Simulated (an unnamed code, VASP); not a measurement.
# Re (ladder Re chain): VASP beside the unnamed code, part 2 of 2

Wanted: the spread between two codes on one cell, functional and k mesh. Of the first pair: The structure shown is the end of the unnamed-code relaxation below.

VASP 6.6.1 and the unnamed code.

So far: Starting point; the unnamed code: relaxation, PBE; VASP: single point, PBE, cell relaxed in part, pair 1.

## Step 3: VASP: single point, PBE, cell relaxed in part, pair 1 (continued)

Level of this step: VASP Kohn-Sham DFT of a periodic cell, PBE, VASP PAW PBE potentials, recommended; plane waves and PAW (Re) (VASP).

Numbers of over 12 decimals in the logs are rounded to 6 here.

Parts of OUTCAR (step 3):

```text
 ion  position               nearest neighbor table
   1  0.413  0.500  0.000-   2 2.23   2 2.23
   2  0.587  0.500  0.500-   1 2.23   1 2.23

----------------------------------------------------------------------------------------

  volume of cell :     215.5087

  direct lattice vectors                    reciprocal lattice vectors
     9.000000000  0.000000000  0.000000000     0.111111111  0.000000000  0.000000000
     0.000000000  7.500000000  0.000000000     0.000000000  0.133333333  0.000000000
     0.000000000  0.000000000  3.192721156     0.000000000  0.000000000  0.313212445

 Following reciprocal coordinates:
            Coordinates               Weight
  0.000000  0.000000  0.000000      1.000000
  0.000000  0.000000  0.035714      2.000000
  0.000000  0.000000  0.071429      2.000000
  0.000000  0.000000  0.107143      2.000000
  0.000000  0.000000  0.142857      2.000000
  0.000000  0.000000  0.178571      2.000000
  0.000000  0.000000  0.214286      2.000000
  0.000000  0.000000  0.250000      2.000000
  0.000000  0.000000  0.285714      2.000000
  0.000000  0.000000  0.321429      2.000000
  0.000000  0.000000  0.357143      2.000000
  0.000000  0.000000  0.392857      2.000000
  0.000000  0.000000  0.428571      2.000000
  0.000000  0.000000  0.464286      2.000000
  0.000000  0.000000  0.500000      1.000000
   k-points           NKPTS =     15   k-points in BZ     NKDIM =     15   number of bands    NBANDS=     14
   number of dos      NEDOS =    301   number of ions     NIONS =      2
   total plane-waves  NPLWV =  94080
   dimension x,y,z NGX =    70 NGY =   56 NGZ =   24
   dimension x,y,z NGXF=   140 NGYF=  112 NGZF=   48
   ions per type =               2
   NGX,Y,Z   is equivalent  to a cutoff of  12.93, 12.41, 12.50 a.u.
   NGXF,Y,Z  is equivalent  to a cutoff of  25.86, 24.83, 24.99 a.u.
 SYSTEM =  unknown system
[...]
k-point     2 :       0.0000    0.0000    0.0357
  band No.  band energies     occupation
      1      -8.0268      2.00000
      2      -7.8663      2.00000
      3      -6.2850      2.00000
      4      -4.9460      2.00000
      5      -4.7295      2.00000
      6      -4.1719      2.00000
      7      -2.6834      1.99904
      8      -2.4807      1.94613
      9      -1.5503      0.00000
     10      -1.1787      0.00000
     11      -0.9283      0.00000
     12      -0.3489      0.00000
     13       1.2015      0.00000
     14       1.6490      0.00000

 k-point     3 :       0.0000    0.0000    0.0714
  band No.  band energies     occupation
      1      -7.9474      2.00000
      2      -7.7701      2.00000
      3      -6.2921      2.00000
      4      -4.9741      2.00000
      5      -4.6981      2.00000
      6      -4.3220      2.00000
      7      -2.6001      1.99493
      8      -2.3209      1.19318
      9      -1.5297      0.00000
     10      -1.1535      0.00000
     11      -1.1189      0.00000
     12      -0.0850      0.00000
     13       0.9974      0.00000
     14       1.5661      0.00000

 k-point     4 :       0.0000    0.0000    0.1071
  band No.  band energies     occupation
      1      -7.8168      2.00000
      2      -7.6119      2.00000
      3      -6.2978      2.00000
      4      -5.0213      2.00000
      5      -4.6466      2.00000
      6      -4.5212      2.00000
      7      -2.4759      1.94091
      8      -2.1069      0.04011
      9      -1.4882      0.00000
     10      -1.2865      0.00000
     11      -1.1161      0.00000
     12       0.2070      0.00000
     13       0.6407      0.00000
     14       1.5641      0.00000

------------------------ aborting loop because EDIFF is reached ----------------------------------------

  FORCE on cell =-STRESS in cart. coord.  units (eV):
  Direction    XX          YY          ZZ          XY          YZ          ZX
  --------------------------------------------------------------------------------------
  augment    16.39808    18.17506    16.76896     0.00000     0.00000     0.00000
  -------------------------------------------------------------------------------------
  Total       -1.1162829     -0.3597216     -1.2965146      0.0000000      0.0000000      0.0000000
  in kB       -8.2988917     -2.6743135     -9.6388055      0.0000000      0.0000000      0.0000000
  external PRESSURE =      -6.8706702 kB  Pullay stress =       0.0000000 kB

 VOLUME and BASIS-vectors are now :
 -----------------------------------------------------------------------------
  energy-cutoff  :      520.00
  volume of cell :      215.51
      direct lattice vectors                 reciprocal lattice vectors
     9.000000000  0.000000000  0.000000000     0.111111111  0.000000000  0.000000000
     0.000000000  7.500000000  0.000000000     0.000000000  0.133333333  0.000000000
     0.000000000  0.000000000  3.192721156     0.000000000  0.000000000  0.313212445

 POSITION                                       TOTAL-FORCE (eV/Angst)
 -----------------------------------------------------------------------------------
      3.72068      3.75000      0.00000         0.883253      0.000000      0.000000
      5.27932      3.75000      1.59636        -0.883253      0.000000      0.000000
 -----------------------------------------------------------------------------------
    total drift:                                0.000000     -0.000000      0.000000

  FREE ENERGIE OF THE ION-ELECTRON SYSTEM (eV)
  ---------------------------------------------------
  free  energy   TOTEN  =       -17.4930927541 eV

  energy  without entropy=      -17.4589237179  energy(sigma->0) =      -17.47600824

[... 11 further parts left out ...]
```

The data set Re keeps the semicore shell frozen, which is cheaper and a little less accurate.

## Step 4: Differences

Known differences besides the potentials themselves: the data sets hold 30 valence electrons in the unnamed code (on its default PAW (the set named soft_2) files) and 14 in VASP; the cutoff is 420 eV in the unnamed code and 520 eV in VASP; the unnamed code's pressure holds a Pulay correction, VASP's none. Total energies have different zeros and are not compared.

Compared:

```
      quantity  unnamed  VASP  difference
pressure (GPa)   -0.02  -0.69       +0.67
```

Forces (eV/Å; atoms numbered as in POSCAR):

```
atom      unnamed x, y, z          VASP x, y, z
 Re1  0.000, 0.000, 0.000   0.883, 0.000, 0.000
 Re2  0.000, 0.000, 0.000  -0.883, 0.000, 0.000
```

The forces differ by 510 meV/Å r.m.s., where the r.m.s. force is 0.000 eV/Å in the unnamed code and 0.510 eV/Å in VASP: the atoms lie near their places of rest in the unnamed code, so a percentage would say little (all taken over all components).

## Step 5: unnamed code: relaxation, PBE

The two programs are compared at the cell with which this relaxation starts, whose forces are those of its first step. The cell compared in this pair holds 199.47 Å³, against 215.51 Å³ for the pair before.

The structure compared here is the start of the unnamed-code relaxation; VASP solves that cell, so the two are compared at the walk's first step.

This is the run of step 2 again, met here at its other cell.

## Step 6: VASP: single point, PBE, start cell, pair 2

The same cell, functional, mesh and smearing now go to VASP, with its own data sets.

File INCAR:

```
ALGO = Normal ; EDIFF = 1E-7
ENCUT = 520 ; GGA = PE
ISIF = 2 ; ISMEAR = -1
LASPH = True ; LCHARG = False
LREAL = False ; LWAVE = False
NBANDS = 14 ; NELM = 60
PREC = Accurate ; SIGMA = 0.05
```

File POSCAR:

```
Re
1.0
    9.0000000000      0.0000000000      0.0000000000
    0.0000000000      7.5000000000      0.0000000000
    0.0000000000      0.0000000000      2.9550700000
Re
2
Direct
    0.3597377780      0.5000000000      0.0000000000
    0.6402622220      0.5000000000      0.5000000000
```

File KPOINTS:

```
k-points
0
Gamma
  1 1 28
```

Potentials, in the order of the species: Re (PBE family, release 64).

Command:

```sh
mpirun -np 1 vasp_std > vasp.out
```

What it wrote:

```text
[... set-up lines as in an earlier step ...]
 entering main loop
N       E                     dE             d eps       ncg     rms          rms(c)
DAV:   1     0.394868380103E+02    0.39487E+02   -0.43216E+03   712   0.764E+02
DAV:   2    -0.932657616501E+01   -0.48813E+02   -0.42871E+02   796   0.204E+02
DAV:   3    -0.147892885490E+02   -0.54627E+01   -0.44831E+01   832   0.520E+01
DAV:   4    -0.152090050364E+02   -0.41972E+00   -0.35904E+00   760   0.117E+01
[...]
DAV:  14    -0.136662891580E+02    0.19574E-05   -0.56917E-06   542   0.216E-02    0.248E-03
DAV:  15    -0.136662886606E+02    0.49741E-06   -0.14990E-06   610   0.140E-02    0.859E-04
DAV:  16    -0.136662886416E+02    0.18967E-07   -0.52738E-08   486   0.484E-03
   1 F= -.13666289E+02 E0= -.13624023E+02  d E =-.845323E-01
```

OUTCAR, selected parts (step 6):

```text
 POSITION                                       TOTAL-FORCE (eV/Angst)
 -----------------------------------------------------------------------------------
      3.23764      3.75000      0.00000         4.611590      0.000000      0.000000
      5.76236      3.75000      1.47754        -4.611590      0.000000      0.000000
 -----------------------------------------------------------------------------------
    total drift:                                0.000000     -0.000000      0.000000

  FREE ENERGIE OF THE ION-ELECTRON SYSTEM (eV)
  ---------------------------------------------------
  free  energy   TOTEN  =       -13.6662886416 eV

  energy  without entropy=      -13.5817563652  energy(sigma->0) =      -13.62402250
```

## Step 7: Side by side

What differs besides the data sets and the points named for the pairs above, as far as they apply: the data sets hold 30 valence electrons in the unnamed code (on its default PAW (the set named soft_2) files) and 14 in VASP. Total energies have different zeros and are not compared.

Forces (eV/Å; atoms numbered as in POSCAR):

```
atom       unnamed x, y, z          VASP x, y, z
 Re1   4.597, 0.000, 0.000   4.612, 0.000, 0.000
 Re2  -4.597, 0.000, 0.000  -4.612, 0.000, 0.000
```

The forces differ by 8.5 meV/Å r.m.s., which is 0.3 % of the r.m.s. force of 2.663 eV/Å (both taken over all components).

## Step 8: What came out

* r.m.s. force difference (single point, PBE, cell relaxed in part, pair 1): 100 % of the r.m.s. force
* difference in pressure (single point, PBE, cell relaxed in part, pair 1): 0.67 GPa
* r.m.s. force difference (single point, PBE, start cell, pair 2): 0.32 % of the r.m.s. force

In words: The r.m.s. force difference is 100 % of the r.m.s. force (single point, PBE, cell relaxed in part, pair 1), beyond the 3 % picked in this series as the mark of a large difference. The data sets hold unlike numbers of valence electrons (30 in the unnamed code and 14 in VASP), so part of the differences may come from the potentials. What causes the difference of the single point, PBE, cell relaxed in part, pair 1 pair stays open here. How closely two codes agree says nothing of how well the functional describes the real material.

[Lines on the potential files, build, host, timing and source positions are cut from VASP's logs without a mark.]

[Logs are printed without paths, hosts, clocks, repeated set-up lines and the standing remarks that a program may print on its own settings, such as how far it seeks lower states.]

[Hosts, paths, dates, database ids (printed as entryN), source tags and the programs' standing remarks are cut or masked in the printed files.]

[VASP runs that did not converge can be left out without a line of their own.]
